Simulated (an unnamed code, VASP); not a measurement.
# GaSb: VASP beside the unnamed code

One calculation is typed for both programs; each brings its own data sets. How far apart do they land? The cell is generated by rule, not measured, and may not be a known phase. The structure shown is the end of the unnamed-code relaxation below.

Method: plane waves, with VASP 6.6.1 beside it; r2SCAN, in the unnamed code.

## 1. The structure

The structure is tetragonal, space group I-4m2 (No. 119). Conventional cell: a = 4.377 Å, b = 4.377 Å, c = 6.076 Å, α = 90.00°, β = 90.00°, γ = 90.00°. Nearest to Ga lie 4 Sb at 2.66 Å. Nearest to Sb lie 4 Ga at 2.66 Å. Farther neighbours are not listed.

## 2. The unnamed code: relaxation, r2SCAN

The unnamed code runs on its default PAW (the set named soft_2) files.

This run makes the geometry at which the two programs are then compared.

The input, input.yaml:

```yaml
crystal:
  lattice:
    - [4.377, 0.0, 0.0]
    - [0.0, 4.377, 0.0]
    - [0.0, 0.0, 6.2409910662]
  atoms:
    - { symbol: Ga, position: [0.0, 0.0, 0.0] }
    - { symbol: Sb, position: [0.5, 0.0, 0.25] }
    - { symbol: Ga, position: [0.5, 0.5, 0.5] }
    - { symbol: Sb, position: [0.0, 0.5, 0.75] }
kpoints:
  mp_grid: { grid: [6, 6, 4] }
scf:
  occupations: { method: fixed }
  max_iter: 120
hamiltonian:
  xc: r2scan
output: {}
relax:
  f_tol: 0.01
  max_steps: 40
  cell: { fix: [a, b, angles] }
```

Command:

```bash
$ dft run input.yaml --threads 4 --pin off --max-ram 10240MiB --backend cpu --events-out ev --progress --plain --runs-dir out
```

Numbers of over 12 decimals in the logs are rounded to 6 here.

What it wrote:

```text
Engine: dft, aarch64-unknown-linux-gnu
Pseudopotentials: kind: paw
Pseudopotential: Ga, paw, valence charge 13, recommended cutoff 500 eV (meta_gga), Ga.paw
Pseudopotential: Sb, paw, valence charge 15, recommended cutoff 500 eV (meta_gga), Sb.paw
Functional definition: r2SCAN
  parameter k0 = 0.174
  parameter k1 = 0.065
  parameter a1 = 4.9479
  exchange = r2scan_x(k0 = k0, k1 = k1, a1 = a1)
  correlation = r2scan_c
Crystal: 4 atoms, lattice volume = 119.566 Å³
Basis set: ecut = 500 eV, 2999 PW (Γ), exchange–correlation on 128×128×192 points (64 copies of the dense FFT grid, shifted against one another)
Bands: 34, of which v1, the nominal top of the filled ones, is band 28 counted from 1 (27 counted from 0)
Symmetry: 16 space group operations
Space group: I-4m2 (ITA 119), of the structure as read, at distance tolerance 4.9e-5 Å
k-points: 30 of 144 (time reversal used)
Non-local potential: Ga, projectors of the file, l = 0: 2, l = 1: 2, l = 2: 3, l = 3: 1
Non-local potential: Sb, projectors of the file, l = 0: 2, l = 1: 2, l = 2: 2, l = 3: 2
PAW form: soft (Blöchl's): semilocal exchange-correlation on the pseudo side does not see the compensation charge
PAW frozen core: Ga, regenerated for the run's functional (the file was generated under x = pbe(κ = 0.804, μ = 0.219515), c = pbe(β = 0.066725))
PAW frozen core: Sb, regenerated for the run's functional (the file was generated under x = pbe(κ = 0.804, μ = 0.219515), c = pbe(β = 0.066725))
PAW one-centre angular grid: Ga, 590 points (default); XC on 160 Gauss nodes
PAW one-centre angular grid: Sb, 590 points (default); XC on 160 Gauss nodes
Initial density: superposition of atomic densities (neutral atoms: chi_scale 0, normalization atom), corrected by the library's trained network
Initial wavefunctions: pseudopotential atomic-orbital guess
Functional: x = r2scan, c = r2scan; τ floored in thin density (d = 2e-4 eV/Å³)
SCF iter   1: F=—  HF=-20579.673555 eV  |F-HF|=—  |Δ(HF+E_count)|=         —  Δρ=7.64e-3  dr2=2.90e-2  dr2_τ=5.48e-3  ethr=1.77e-3  ⟨swp⟩=4.9  Hψ=3582  notcnv=0  defer=107
preconditioner: auto → Resta (q_TF=auto, 2.404 Å⁻¹)  ε∞=3.0  [insulator: Δε(μ)=0.054 eV  Ē_g=14.459 eV  n_scr=28 (ndim 8)  ℏωp=20.4 eV  f_vac=0.104  ε∞_Penn≈3.0]
SCF iter   2: F=—  HF=-20579.685970 eV  |F-HF|=—  |Δ(HF+E_count)|=   1.24e-2  Δρ=2.28e-3  dr2=2.92e-3  dr2_τ=7.69e-5  ethr=5.17e-5  ⟨swp⟩=2.0  Hψ=1861  notcnv=0  defer=119
SCF iter   3: F=—  HF=-20579.685647 eV  |F-HF|=—  |Δ(HF+E_count)|=   3.23e-4  Δρ=1.77e-3  dr2=1.50e-3  dr2_τ=1.69e-5  ethr=5.21e-6  ⟨swp⟩=2.0  Hψ=1566  notcnv=0  defer=90
automatic band count: iteration 3 solves 33 bands in place of 34: the levels show a gap, and the empty bands left out lie too high to hold charge; the band table lists the bands solved (type scf.n_extra_bands for more)
SCF iter   4: F=—  HF=-20579.685788 eV  |F-HF|=—  |Δ(HF+E_count)|=   1.41e-4  Δρ=6.70e-4  dr2=2.31e-4  dr2_τ=3.35e-6  ethr=2.68e-6  ⟨swp⟩=2.0  Hψ=1026  notcnv=0  defer=90
SCF iter   5: F=—  HF=-20579.685825 eV  |F-HF|=—  |Δ(HF+E_count)|=   3.72e-5  Δρ=1.36e-4  dr2=1.31e-5  dr2_τ=7.40e-8  ethr=4.12e-7  ⟨swp⟩=2.0  Hψ=1112  notcnv=0  defer=55
SCF iter   6: F=—  HF=-20579.685825 eV  |F-HF|=—  |Δ(HF+E_count)|=   1.90e-7  Δρ=1.63e-5  dr2=2.95e-7  dr2_τ=1.18e-9  ethr=2.34e-8  ⟨swp⟩=2.0  Hψ=1200  notcnv=0  defer=30
SCF iter   7: F=-20579.685825 eV  HF=-20579.685825 eV  |F-HF|=1.34e-9  |Δ(HF+E_count)|=   1.11e-7  Δρ=2.43e-6  dr2=6.31e-9  dr2_τ=1.40e-10  ethr=1.79e-10  ⟨swp⟩=4.9  Hψ=3650  notcnv=0
SCF 1 converged in 7 iterations: F = -20579.685825 eV  dr2 = 6.31e-9
  greatest PAW one-centre occupation: 0.994 electrons in one spin orbital (limit 2), on the Ga atom at site 2 (counted from 0), in its partial waves of l = 2
relax step   1: F+E_penalty+E_count = -20579.68582503 eV  Δ(F+E_penalty+E_count) = +0.000e0 eV  max|allowed force component| = 4.163e-17 eV/Å  Δτ_max = 0.0000 Å  P = -1.803 GPa  Ω = 119.566 Å³  fix = [a, b, alpha, beta, gamma]  reactions: a -1.605, b -1.605 GPa  (7 SCF iters, dr2 threshold 1.00e-7 eV, accepted)
[...]
relax step   2: F+E_penalty+E_count = -20579.70462163 eV  Δ(F+E_penalty+E_count) = -1.880e-2 eV  max|allowed force component| = 1.188e-16 eV/Å  Δτ_max = 0.0000 Å  P = +0.145 GPa  Ω = 114.953 Å³  energy of the carried Pulay correction = +8.314e-4 eV  fix = [a, b, alpha, beta, gamma]  reactions: a -0.284, b -0.284 GPa  (6 SCF iters, dr2 threshold 4.00e-7 eV, accepted)
[...]
relax step   3: F+E_penalty+E_count = -20579.70871591 eV  Δ(F+E_penalty+E_count) = -4.094e-3 eV  max|allowed force component| = 9.021e-17 eV/Å  Δτ_max = 0.0000 Å  P = -0.510 GPa  Ω = 116.399 Å³  energy of the carried Pulay correction = +5.672e-4 eV  fix = [a, b, alpha, beta, gamma]  reactions: a -0.748, b -0.748 GPa  (6 SCF iters, dr2 threshold 4.00e-7 eV, accepted)
[...]
relax step   4: F+E_penalty+E_count = -20579.70822255 eV  Δ(F+E_penalty+E_count) = +4.934e-4 eV  max|allowed force component| = 6.245e-17 eV/Å  Δτ_max = 0.0000 Å  P = -0.514 GPa  Ω = 116.399 Å³  fix = [a, b, alpha, beta, gamma]  reactions: a -0.751, b -0.751 GPa  stress off target by 4.15e-2 GPa on what of the cell is left free  SCF on the basis re-selected at this cell (its energy is not comparable with the rows above)  (6 SCF iters)
basis re-selected at this cell: Δ(F+E_penalty+E_count) = +4.934e-4 eV, ΔP = -0.004 GPa vs the last step (what re-selecting the basis moved, of the pressure what is left beyond the Pulay correction that the steps carried, after the strain that the cell walked since its last selection, with what the two solves' SCF thresholds leave and, on support functions, any second-order correction that the steps lacked; it is no measure of the basis error at this ecutwfc). The dense FFT grid was sized anew with the basis: this SCF ran on 32×32×45 points, the steps before it on 32×32×48, so part of this shift can come from that change (see relax.cell in the input reference). [rest of the remark cut]
SCF converged after 6 iterations
Free energy (F): -20579.708223 eV
Harris-Foulkes:  -20579.708223 eV  (|F-HF|=3.64e-12)
Internal energy: -20579.708223 eV  (E = F + TS)
E sigma→0 (E₀):  -20579.708223 eV
Fermi energy:    7.379958 eV
--- Per-component energies (eV) ---
  E_band       = -569.222929
  E_kinetic    = 642.252784
  E_local      = -7877.409621  (includes V_loc(G=0)·N_el)
  E_nonlocal   = 1580.487049
  E_hartree    = 3627.357634
  E_xc         = -378.163576
  E_vxc        = -322.845168  (∫ρ·V_xc dr)
  E_paw        = -13213.139346  (= ΣΔE_a)
  E_vpaw       = -1866.534618  (= ΣTr[D̂ρ^β])
  E_aug_tail   = -0.000082  (compensation charges beyond the density's cutoff)
  E_vtau       = 20.111427  (kinetic-family band-sum trace: ∫τ·v_τ [+ j·A + Jᵃ·Aᵃ] dr)
  E_ewald      = -4960.798998
  E_core_change = -0.294066  (= ΣΔE_core)
  E_smearing   = -0.000000  (= −TS)
  E_closure    = -0.000000  (closes the sum)
  Σ components = -20579.708223   (vs F -20579.708223, Δ=0.00e0)
--- Forces (eV/Å), atoms counted from 1 ---
  atom   1  Ga     0.00000000    -0.00000000     0.00000000
  atom   2  Sb    -0.00000000     0.00000000    -0.00000000
  atom   3  Ga     0.00000000    -0.00000000     0.00000000
  atom   4  Sb    -0.00000000     0.00000000    -0.00000000
  max |Σ_I F_I| component: 5.55e-17 eV/Å
--- Stress (GPa, compression-positive) ---
       -0.750513      -0.000000      -0.000000
       -0.000000      -0.750513       0.000000
       -0.000000       0.000000      -0.041461
  P = ⅓ Tr σ = -0.5142 GPa (-5.142 kbar)
--- Relaxed structure (3 steps of the walk, 3 accepted, 1 SCFs on fresh bases) ---
  F+E_penalty+E_count = -20579.70822255 eV   max|allowed force component| = 6.245e-17 eV/Å   (the final SCF, on the basis selected at the relaxed cell)
  cell:  # Å, volume = 116.3990 Å³
    - [4.377, 0.0, 0]
    - [0.0, 4.377, 0]
    - [0, 0, 6.075696]
  atoms:
    - { symbol: Ga, position: [0, 0, 0] }
    - { symbol: Sb, position: [0.5, 0, 0.25] }
    - { symbol: Ga, position: [0.5, 0.5, 0.5] }
    - { symbol: Sb, position: [0, 0.5, 0.750000] }
```

Run time: 21 s. Hardware: 4 threads of Arm Neoverse V1, shared host; peak memory 0.62 GiB.

## 3. VASP: single point, r2SCAN

The same cell, functional and mesh now go to VASP, with its own data sets.

Lines of VASP's logs that name or quote its potential files are left out.

The input, INCAR:

```
SYSTEM = GaSb
PREC = Accurate
ENCUT = 550
EDIFF = 1E-06
NELM = 120
ISMEAR = 0
SIGMA = 0.01
LREAL = .FALSE.
ALGO = Normal
METAGGA = R2SCAN
LASPH = .TRUE.
NBANDS = 24
LORBIT = 11
LWAVE = .FALSE.
LCHARG = .FALSE.
ISIF = 2
GGA_COMPAT = .FALSE.
EFERMI = MIDGAP
LMIXTAU = .TRUE.
KPAR = 2
```

The input, POSCAR:

```
GaSb
1.0
    4.3770000000      0.0000000000      0.0000000000
    0.0000000000      4.3770000000      0.0000000000
    0.0000000000      0.0000000000      6.0756964960
Ga Sb
2 2
Direct
    0.0000000000      0.0000000000      0.0000000000
    0.5000000000      0.5000000000      0.5000000000
    0.5000000000      0.0000000000      0.2500000000
    0.0000000000      0.5000000000      0.7500000000
```

The input, KPOINTS:

```
Automatic mesh
0
Gamma
6 6 4
0 0 0
```

PAW data sets: Ga_d and Sb (PBE family, release 64).

Command:

```bash
$ mpirun -np 2 vasp_std
```

What it wrote:

```text
[banner, memory and clock lines left out]
running    2 mpi-ranks, on    1 nodes
 distrk:  each k-point on    1 cores,    2 groups
 distr:  one band on    1 cores,    1 groups

 POSCAR found type information on POSCAR GaSb
 POSCAR found :  2 types and       4 ions
|                                                                             |
|               ----> ADVICE to this user running VASP <----                  |
|                                                                             |
|     You enforced a specific xc type in the INCAR file but a different       |
|     [... a line on the potential file left out ...]
|     I HOPE YOU KNOW WHAT YOU ARE DOING!                                     |
|                                                                             |

 LDA part: xc-table for (None), standard interpolation
 POSCAR, INCAR and KPOINTS ok, starting setup
 FFT: planning ... GRIDC
 FFT: planning ... GRID_SOFT
 FFT: planning ... GRID
 WAVECAR not read
 entering main loop
       N       E                     dE             d eps       ncg     rms          rms(c)
DAV:   1     0.173602942913E+03    0.17360E+03   -0.17859E+04  1456   0.201E+03
DAV:   2    -0.555762197678E+02   -0.22918E+03   -0.22362E+03  1640   0.451E+02
DAV:   3    -0.782921694077E+02   -0.22716E+02   -0.22524E+02  1744   0.117E+02
DAV:   4    -0.788485189695E+02   -0.55635E+00   -0.55608E+00  1576   0.205E+01
DAV:   5    -0.788643971778E+02   -0.15878E-01   -0.15876E-01  1920   0.320E+00    0.408E+00
DAV:   6    -0.766949631893E+02    0.21694E+01   -0.67586E-01  1632   0.118E+01    0.269E+00
DAV:   7    -0.736891487483E+02    0.30058E+01   -0.65582E-01  1480   0.712E+00    0.810E-01
DAV:   8    -0.750036116282E+02   -0.13145E+01   -0.80304E-01  1472   0.598E+00    0.305E-01
DAV:   9    -0.751370610006E+02   -0.13345E+00   -0.62538E-02  1584   0.145E+00    0.299E-01
DAV:  10    -0.751552414847E+02   -0.18180E-01   -0.12780E-02  1624   0.860E-01    0.204E-01
DAV:  11    -0.751847274513E+02   -0.29486E-01   -0.20918E-02  1472   0.960E-01    0.882E-02
DAV:  12    -0.751873208423E+02   -0.25934E-02   -0.33119E-03  1472   0.378E-01    0.442E-02
DAV:  13    -0.751884376075E+02   -0.11168E-02   -0.17424E-03  1520   0.307E-01    0.324E-02
DAV:  14    -0.751884965641E+02   -0.58957E-04   -0.53082E-04  1504   0.229E-01    0.207E-02
DAV:  15    -0.751888385931E+02   -0.34203E-03   -0.25780E-04  1552   0.123E-01    0.932E-03
DAV:  16    -0.751888841556E+02   -0.45563E-04   -0.13595E-05  1720   0.348E-02    0.208E-03
DAV:  17    -0.751888916628E+02   -0.75072E-05   -0.27337E-05  1528   0.384E-02    0.196E-03
DAV:  18    -0.751888995156E+02   -0.78528E-05   -0.35159E-06  1248   0.169E-02    0.179E-03
DAV:  19    -0.751889007682E+02   -0.12526E-05   -0.75574E-07   992   0.823E-03    0.366E-04
DAV:  20    -0.751889011650E+02   -0.39678E-06   -0.54858E-07   888   0.565E-03
   1 F= -.75188901E+02 E0= -.75188901E+02  d E =-.530020E-71
```

From OUTCAR (step 3):

```text
ion  position               nearest neighbor table
   1  0.000  0.000  0.000-   3 2.66   4 2.66   4 2.66   3 2.66
   2  0.500  0.500  0.500-   3 2.66   4 2.66   3 2.66   4 2.66
   3  0.500  0.000  0.250-   1 2.66   2 2.66   2 2.66   1 2.66
   4  0.000  0.500  0.750-   1 2.66   2 2.66   1 2.66   2 2.66

  LATTYP: Found a simple tetragonal cell.
 ALAT       =     4.3770000000
 C/A-ratio  =     1.3880960695

 Subroutine GETGRP returns: Found  8 space group operations
 (whereof  8 operations were pure point group operations)

The static configuration has the point symmetry D_2d.

 Found     30 irreducible k-points:

   k-points           NKPTS =     30   k-points in BZ     NKDIM =     30   number of bands    NBANDS=     24

   dimension x,y,z NGX =    36 NGY =   36 NGZ =   48
   dimension x,y,z NGXF=    72 NGYF=   72 NGZF=   96

   ENCUT  =  550.0 eV  40.42 Ry    6.36 a.u.   8.37  8.37 11.62*2*pi/ulx,y,z

   NELECT =      36.0000    total number of electrons

 k-points in reciprocal lattice and weights: Automatic mesh
   0.00000000  0.00000000  0.00000000       0.007
   0.16666667  0.00000000  0.00000000       0.028
   0.33333333  0.00000000  0.00000000       0.028
   0.50000000  0.00000000  0.00000000       0.014
   0.16666667  0.16666667  0.00000000       0.028
   0.33333333  0.16666667  0.00000000       0.056
   0.50000000  0.16666667  0.00000000       0.028
   0.33333333  0.33333333  0.00000000       0.028
   0.50000000  0.33333333  0.00000000       0.028
[...]
0.50000000  0.33333333  0.50000000       0.028
   0.50000000  0.50000000  0.50000000       0.007

 average (electrostatic) potential at core
       1 -70.6875       2 -70.6875       3 -92.9291       4 -92.9291

 E-fermi :   4.7151

 k-point     1 :       0.0000    0.0000    0.0000
  band No.  band energies     occupation
    ...
     14       1.8058      2.00000
     15       1.8058      2.00000
     16       4.4807      2.00000
     17       4.4807      2.00000
     18       4.5907      2.00000
     19       4.8394      0.00000
     20       5.5549      0.00000
     21       5.9482      0.00000
     22       7.4657      0.00000
     23       7.5248      0.00000
    ...

 k-point     2 :       0.1667    0.0000    0.0000
  band No.  band energies     occupation
    ...
     14       1.1657      2.00000
     15       1.9823      2.00000
     16       2.4412      2.00000
     17       3.8595      2.00000
     18       4.3399      2.00000
     19       5.8873      0.00000
     20       6.0557      0.00000
     21       7.2246      0.00000
     22       7.7266      0.00000
     23       7.8526      0.00000
    ...

 k-point     3 :       0.3333    0.0000    0.0000
  band No.  band energies     occupation
    ...
     14       0.4382      2.00000
     15       0.7834      2.00000
     16       2.4786      2.00000
     17       2.4957      2.00000
     18       3.8832      2.00000
     19       6.3046      0.00000
     20       6.5654      0.00000
     21       8.3481      0.00000
     22       8.6133      0.00000
     23       9.6415      0.00000
    ...

  Total       -0.4809658     -0.4809658      0.0173018      0.0000000      0.0000000      0.0000000
  in kB       -6.6202684     -6.6202684      0.2381514      0.0000000      0.0000000      0.0000000
  external PRESSURE =      -4.3341285 kB  Pullay stress =       0.0000000 kB

  energy-cutoff  :      550.00
  volume of cell :      116.40
      direct lattice vectors                 reciprocal lattice vectors
     4.377000000  0.000000000  0.000000000     0.228466987  0.000000000  0.000000000
     0.000000000  4.377000000  0.000000000     0.000000000  0.228466987  0.000000000
     0.000000000  0.000000000  6.075696496     0.000000000  0.000000000  0.164590183

 POSITION                                       TOTAL-FORCE (eV/Angst)
 -----------------------------------------------------------------------------------
      0.00000      0.00000      0.00000        -0.000000      0.000000     -0.000000
      2.18850      2.18850      3.03785         0.000000     -0.000000      0.000000
      2.18850      0.00000      1.51892        -0.000000      0.000000     -0.000000
      0.00000      2.18850      4.55677        -0.000000      0.000000     -0.000000
 -----------------------------------------------------------------------------------
    total drift:                                0.000000      0.000000      0.000000

  FREE ENERGIE OF THE ION-ELECTRON SYSTEM (eV)
  ---------------------------------------------------
  free  energy   TOTEN  =       -75.1889011650 eV

  energy  without entropy=      -75.1889011650  energy(sigma->0) =      -75.18890116

 total charge
# of ion       s       p       d       tot
------------------------------------------
    1        0.874   0.753   9.963  11.590
    2        0.874   0.753   9.963  11.590
    3        1.105   1.349   0.028   2.481
    4        1.105   1.349   0.028   2.481
--------------------------------------------------
tot          3.957   4.204  19.982  28.143

[... 3 further parts left out ...]
```

The run ends at a pressure of -0.43 GPa.

## 4. Side by side

Known differences besides the potentials themselves: VASP keeps PBE cores, the unnamed code makes them for the functional; fixed occupations in the unnamed code, narrow Gaussian smearing in VASP; the data sets hold 56 valence electrons in the unnamed code (on its default PAW (the set named soft_2) files) and 36 in VASP; the cutoff is 500 eV in the unnamed code and 550 eV in VASP; the unnamed code's pressure holds a Pulay correction, VASP's none. Total energies have different zeros and are not compared.

Compared:

```tsv
quantity	unnamed code	VASP	difference
pressure (GPa)	-0.51	-0.43	-0.08
gap on the k mesh (eV)	0.265	0.249	+0.017
```

A gap on the mesh is an upper bound, since the band edges may lie between its points.

## 5. Outcome

| Item | Value |
| --- | --- |
| difference in gap on the k mesh (single point, r2SCAN) | 0.017 eV |

In words: The difference in gap on the k mesh is 0.017 eV (single point, r2SCAN), within the 0.08 eV picked in this series as the mark of a large difference. The data sets hold unlike numbers of valence electrons (56 in the unnamed code and 36 in VASP), so part of the differences may come from the potentials. How closely two codes agree says nothing of how well the functional describes the real material.

[Lines on the potential files, build, host, timing and source positions are cut from VASP's logs without a mark.]

[Logs are printed without paths, hosts, clocks, repeated set-up lines and the standing remarks that a program may print on its own settings, such as how far it seeks lower states.]

[Hosts, paths, dates, database ids (printed as entryN), source tags and the programs' standing remarks are cut or masked in the printed files.]

[VASP runs that did not converge can be left out without a line of their own.]
